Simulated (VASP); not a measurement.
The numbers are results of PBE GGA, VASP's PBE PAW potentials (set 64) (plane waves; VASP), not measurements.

VASP input:

KPOINTS:
```
Automatic mesh
0
Gamma
7 7 4
0 0 0
```

### POSCAR
```
ZnS
1.0
  1.8004231008  -3.1184241939   0.0000000000
  1.8004231008   3.1184241939   0.0000000000
  0.0000000000   0.0000000000   5.9554322077
Zn S
2 2
Direct
  0.6666670000   0.3333330000   0.5017574145
  0.3333330000   0.6666670000   0.0017574145
  0.6666670000   0.3333330000   0.8732425855
  0.3333330000   0.6666670000   0.3732425855
```

### INCAR
```
SYSTEM = ZnS
PREC = Accurate
ENCUT = 500
EDIFF = 1E-6
NELM = 100
ALGO = Normal
LREAL = .FALSE.
LASPH = .TRUE.
ISMEAR = 0
SIGMA = 0.05
GGA = PE
LMAXMIX = 4
LWAVE = .FALSE.
LCHARG = .FALSE.
IBRION = 2
ISIF = 3
NSW = 40
EDIFFG = -0.02
PSTRESS = 200
```

POTCAR, in this order: Zn S (PBE.64 set). Program: vasp_std.

Question: Estimate the energy per atom (σ→0), without the pressure–volume term.

Answer: 
```
Item                           Result
---------------------  --------------
energy per atom (σ→0)  -3.238 eV/atom
```

File OSZICAR:
```
...
DAV:   9    -0.129515272647E+02    0.44934E-02   -0.52073E-02  1430   0.245E+00    0.383E-01
DAV:  10    -0.129515392329E+02   -0.11968E-04   -0.13662E-03  1262   0.656E-01    0.275E-01
DAV:  11    -0.129517126794E+02   -0.17345E-03   -0.22970E-04  1220   0.164E-01    0.884E-02
DAV:  12    -0.129517122472E+02    0.43226E-06   -0.16369E-04  1408   0.319E-01    0.552E-02
DAV:  13    -0.129517184013E+02   -0.61541E-05   -0.38654E-05  1260   0.429E-02    0.100E-02
DAV:  14    -0.129517199838E+02   -0.15825E-05   -0.28866E-06   996   0.289E-02    0.159E-02
DAV:  15    -0.129517196346E+02    0.34924E-06   -0.90071E-07   738   0.260E-02
   1 F= -.46039114E+01 E0= -.46039114E+01  d E =-.460391E+01
```

The compound is ZnS in the wurtzite structure, the high-temperature form. It was relaxed first under an external pressure of 20 GPa. F and E0 in the last line of OSZICAR include the pressure–volume term, so they are enthalpies of the cell; the energy per atom comes from the last DAV line.
